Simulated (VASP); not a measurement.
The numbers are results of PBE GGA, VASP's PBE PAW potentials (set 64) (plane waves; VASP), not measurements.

VASP input:

KPOINTS:
```
Automatic mesh
0
Gamma
1 3 3
0 0 0
```

**INCAR**
```
PREC = Accurate
NELM = 100   ! most electronic steps
SYSTEM = GeSe
LASPH = .True.
ALGO = Normal
ISMEAR = 0   ! Gaussian
GGA = PE
EDIFF = 1E-6
ISIF = 2   ! forces and stress, cell fixed
LREAL = .False.   ! projection in real space or not
LCHARG = .False.
LWAVE = .False.
LMAXMIX = 4
ENCUT = 300   ! plane-wave cut-off (eV)
SIGMA = 0.01   ! width (eV)
```

### POSCAR
```
GeSe
1.0
 11.3989820000   0.0000000000   0.0000000000
  0.0000000000   3.8352870000   0.0000000000
  0.0000000000   0.0000000000   4.7235970000
Ge Se
4 4
Cartesian
  1.4716085762   0.9588217500   0.5621080430
  9.9273734238   2.8764652500   4.1614889570
  4.2278824238   2.8764652500   2.9239065430
  7.1710995762   0.9588217500   1.7996904570
  9.6809274330   0.9588217500   2.4348725456
  1.7180545670   2.8764652500   2.2887244544
  7.4175455670   2.8764652500   0.0730740456
  3.9814364330   0.9588217500   4.6505229544
```

POTCAR, in this order: Ge_d Se (PBE.64 set). Program: vasp_std.

What VASP printed:

OSZICAR:
```
       N       E                     dE             d eps       ncg     rms          rms(c)
DAV:   1     0.714149882761E+03    0.71415E+03   -0.28241E+04   480   0.244E+03
DAV:   2     0.864552835934E+02   -0.62769E+03   -0.60522E+03   400   0.675E+02
DAV:   3    -0.271853481337E+02   -0.11364E+03   -0.11066E+03   464   0.177E+02
DAV:   4    -0.336604244282E+02   -0.64751E+01   -0.64109E+01   440   0.492E+01
DAV:   5    -0.338522592238E+02   -0.19183E+00   -0.19160E+00   464   0.802E+00    0.658E+00
DAV:   6    -0.333854752781E+02    0.46678E+00   -0.10398E+00   504   0.477E+00    0.414E+00
DAV:   7    -0.333784102860E+02    0.70650E-02   -0.33233E-01   472   0.194E+00    0.138E+00
DAV:   8    -0.333777902140E+02    0.62007E-03   -0.30635E-02   488   0.122E+00    0.229E-01
DAV:   9    -0.333783551787E+02   -0.56496E-03   -0.50567E-03   456   0.526E-01    0.903E-02
DAV:  10    -0.333784950929E+02   -0.13991E-03   -0.56556E-04   440   0.109E-01    0.378E-02
DAV:  11    -0.333785494876E+02   -0.54395E-04   -0.95423E-05   488   0.748E-02    0.143E-02
DAV:  12    -0.333785470064E+02    0.24812E-05   -0.13684E-05   400   0.195E-02    0.514E-03
DAV:  13    -0.333785484695E+02   -0.14631E-05   -0.41948E-06   360   0.103E-02    0.150E-03
DAV:  14    -0.333785484222E+02    0.47230E-07   -0.43230E-07   272   0.560E-03
   1 F= -.33378548E+02 E0= -.33378548E+02  d E =-.234418E-60
```

**OUTCAR**
```
------------------------ aborting loop because EDIFF is reached ----------------------------------------
  FORCE on cell =-STRESS in cart. coord.  units (eV):
  Direction    XX          YY          ZZ          XY          YZ          ZX
  --------------------------------------------------------------------------------------
  Total       -0.2537433      1.9410944     -2.2204838      0.0000000      0.0000000      0.0000000
  in kB       -1.9686492     15.0598433    -17.2274670      0.0000000      0.0000000      0.0000000
  external PRESSURE =      -1.3787576 kB  Pullay stress =       0.0000000 kB
  volume of cell :      206.51
      direct lattice vectors                 reciprocal lattice vectors
    11.398982000  0.000000000  0.000000000     0.087727132  0.000000000  0.000000000
     0.000000000  3.835287000  0.000000000     0.000000000  0.260736680  0.000000000
     0.000000000  0.000000000  4.723597000     0.000000000  0.000000000  0.211703073
  FREE ENERGIE OF THE ION-ELECTRON SYSTEM (eV)
  ---------------------------------------------------
  free  energy   TOTEN  =       -33.3785484222 eV

  energy  without entropy=      -33.3785484222  energy(sigma->0) =      -33.37854842
```
(Selected blocks of OUTCAR.)

At this cut-off the stress carries a Pulay error, which pulls relaxed volumes low.

The structure comes from a computed database's GeSe entry; how it stands against other phases isn't given here. The cell was not relaxed at this level. The k-mesh is coarse (spacing up to 0.55 per Å, 2π included), so the numbers may not be converged in it. The run is one of a series of settings (AEXX removed, HFSCREEN removed, ISYM removed, LHFCALC removed, PRECFOCK removed against the base run), some of them coarse on purpose.
